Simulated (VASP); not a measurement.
Wanted: the native input for a VASP 6.6.1 run.

```
Task                   : single point
Functional             : PBE
Potentials or basis    : VASP PAW PBE potentials, release 64 (Rb_sv, Pd)
Cutoff                 : 520 eV
k mesh                 : 9 × 9 × 5
Occupations            : fermi-dirac, width 0.05 eV
Spin                   : no spin polarisation
Further INCAR settings : ALGO = Normal; EDIFF = 1e-07; NBANDS = 16
```

The structure of RbPd lies in POSCAR:

```
RbPd
1.0
    3.4459200000      0.0000000000      0.0000000000
   -1.7229600000      2.9842600000      0.0000000000
    0.0000000000      0.0000000000      5.3185500000
Rb Pd
1 1
Direct
   -0.0006030000     -0.0042780000      0.4931380000
    0.6593560000      0.3416560000      0.0020620000
```

The cell was built by a generator and needn't be a form met in nature.

The cell isn't the ideal one: atoms moved at random, drawn with an rms of 0.05 Å.

One way to write it, as run:

INCAR

```
SYSTEM = RbPd
ALGO = Normal ; EDIFF = 1E-7
ENCUT = 520 ; GGA = PE
ISIF = 2 ; ISMEAR = -1
LASPH = .TRUE. ; LCHARG = .FALSE.
LREAL = .FALSE. ; LWAVE = .FALSE.
NBANDS = 16 ; NELM = 60
PREC = Accurate ; SIGMA = 0.05
```

KPOINTS

```
k-points
0
G
  9 9 5
  0 0 0
```

Potentials or basis: VASP PAW PBE potentials, release 64 (Rb_sv, Pd).

Command:

```console
$ cat potpaw_PBE.64/Rb_sv/POTCAR potpaw_PBE.64/Pd/POTCAR > POTCAR
$ mpirun -np 1 vasp_std > vasp.out
```

It gave:

```json
{
 "Pressure": "0.2 GPa",
 "Largest force": "0.110 eV/Å",
 "Band gap on the k mesh": "none (metal or under the smearing width)"
}
```

Wall time 2.5 min on 1 thread of Intel(R) Xeon(R) Platinum 8488C (Sapphire Rapids), on a shared host, peak memory 0.31 GiB.
